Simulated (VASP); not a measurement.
These are r2SCAN meta-GGA, VASP's PBE PAW potentials (set 64) (plane waves; VASP 6.6.1) values and carry that method's errors.

A VASP calculation is set up with these files.

INCAR:
```
# general
SYSTEM =Fe3Ge
PREC   =Accurate
ENCUT  =400
LREAL  =.FALSE.
LASPH  =.TRUE.

# electronic loop
EDIFF  =1E-6
NELM   =100   # most electronic steps
ALGO   =Normal   # blocked Davidson
LMAXMIX=4   # l cut-off of mixed one-centre charges
LMIXTAU=.TRUE.

# smearing
ISMEAR =1   # Methfessel-Paxton
SIGMA  =0.1   # width (eV)

# functional
METAGGA=R2SCAN

# spin
ISPIN  =2   # spin-polarised

# ions
IBRION =2   # conjugate gradients
NSW    =60   # most ionic steps
ISIF   =3
EDIFFG =-0.02   # ionic stop

# output
LWAVE  =.FALSE.
LCHARG =.FALSE.
LORBIT =10
```

**KPOINTS**
```
K-points
0
gamma
 8 8 8
```

File POSCAR:
```
Fe3Ge
1.0
  3.6607562052   0.0000000000   0.0000000000
  0.0000000000   3.6607562052   0.0000000000
  0.0000000000   0.0000000000   3.6607562052
Fe Ge
3 1
Cartesian
  0.0000000000   1.8303781026   1.8303781026
  1.8303781026   0.0000000000   1.8303781026
  1.8303781026   1.8303781026   0.0000000000
  0.0000000000   0.0000000000   0.0000000000
```

POTCAR, in this order: Fe Ge_d (PBE.64 set). Program: vasp_std. The INCAR's line for the spin-polarised start is left out here.

Output of the run:

File OSZICAR:
```
       N       E                     dE             d eps       ncg     rms          rms(c)
DAV:   1     0.256607309024E+03    0.25661E+03   -0.14558E+04  3908   0.270E+03
DAV:   2    -0.223960945361E+02   -0.27900E+03   -0.26674E+03  3780   0.521E+02
DAV:   3    -0.618132873934E+02   -0.39417E+02   -0.36920E+02  3815   0.166E+02
DAV:   4    -0.633780670641E+02   -0.15648E+01   -0.15521E+01  4328   0.394E+01
DAV:   5    -0.634085357485E+02   -0.30469E-01   -0.30453E-01  4226   0.509E+00    0.213E+01
DAV:   6    -0.588330095130E+02    0.45755E+01   -0.53132E+01  4612   0.940E+01    0.175E+01
DAV:   7    -0.571674040243E+02    0.16656E+01   -0.75050E+00  4386   0.390E+01    0.827E+00
DAV:   8    -0.572689882019E+02   -0.10158E+00   -0.51894E-01  4470   0.545E+00    0.387E+00
DAV:   9    -0.572633685785E+02    0.56196E-02   -0.11516E-01  4405   0.338E+00    0.139E+00
DAV:  10    -0.572663332428E+02   -0.29647E-02   -0.31178E-02  5480   0.209E+00    0.427E-01
DAV:  11    -0.572669166162E+02   -0.58337E-03   -0.27650E-03  4418   0.500E-01    0.180E-01
DAV:  12    -0.572669307634E+02   -0.14147E-04   -0.46771E-04  4095   0.264E-01    0.853E-02
DAV:  13    -0.572669213932E+02    0.93702E-05   -0.80585E-05  4685   0.105E-01    0.289E-02
DAV:  14    -0.572669239770E+02   -0.25838E-05   -0.22933E-05  4466   0.499E-02    0.160E-02
DAV:  15    -0.572669244580E+02   -0.48100E-06   -0.68439E-06  4434   0.297E-02
   1 F= -.57266924E+02 E0= -.57266046E+02  d E =-.572669E+02  mag=     7.8153
```

File OUTCAR:
```
------------------------ aborting loop because EDIFF is reached ----------------------------------------
  FORCE on cell =-STRESS in cart. coord.  units (eV):
  Direction    XX          YY          ZZ          XY          YZ          ZX
  --------------------------------------------------------------------------------------
  Total        0.0398537      0.0398537      0.0398537      0.0000000      0.0000000     -0.0000000
  in kB        1.3015679      1.3015679      1.3015679      0.0000000      0.0000000     -0.0000000
  external PRESSURE =       1.3015679 kB  Pullay stress =       0.0000000 kB
  volume of cell :       49.06
      direct lattice vectors                 reciprocal lattice vectors
     3.660756205  0.000000000  0.000000000     0.273167604  0.000000000  0.000000000
     0.000000000  3.660756205  0.000000000     0.000000000  0.273167604  0.000000000
     0.000000000  0.000000000  3.660756205     0.000000000  0.000000000  0.273167604
 POSITION                                       TOTAL-FORCE (eV/Angst)
 -----------------------------------------------------------------------------------
      0.00000      1.83038      1.83038         0.000000      0.000000      0.000000
      1.83038      0.00000      1.83038         0.000000      0.000000      0.000000
      1.83038      1.83038      0.00000         0.000000      0.000000      0.000000
      0.00000      0.00000      0.00000         0.000000      0.000000      0.000000
 -----------------------------------------------------------------------------------
    total drift:                                0.000000     -0.000000     -0.000000
  FREE ENERGIE OF THE ION-ELECTRON SYSTEM (eV)
  ---------------------------------------------------
  free  energy   TOTEN  =       -57.2669244580 eV

  energy  without entropy=      -57.2642877393  energy(sigma->0) =      -57.26604555

 total charge

# of ion       s       p       d       tot
------------------------------------------
    1        0.436   0.535   6.219   7.190
    2        0.436   0.535   6.219   7.190
    3        0.436   0.535   6.219   7.190
    4        1.070   1.352  10.095  12.516
--------------------------------------------------
tot          2.379   2.956  28.752  34.087

 magnetization (x)

# of ion       s       p       d       tot
------------------------------------------
    1        0.006  -0.027   2.723   2.703
    2        0.006  -0.027   2.723   2.703
    3        0.006  -0.027   2.723   2.703
    4        0.004  -0.161  -0.003  -0.160
--------------------------------------------------
tot          0.023  -0.241   8.165   7.947

 reached required accuracy - stopping structural energy minimisation
```
(Selected blocks of OUTCAR.)

The run has a spin-polarised start.

The structure comes from a computed database's Fe3Ge entry (Pm-3m); how it stands against other phases isn't given here. It was relaxed first. The start is the result of an earlier pass.
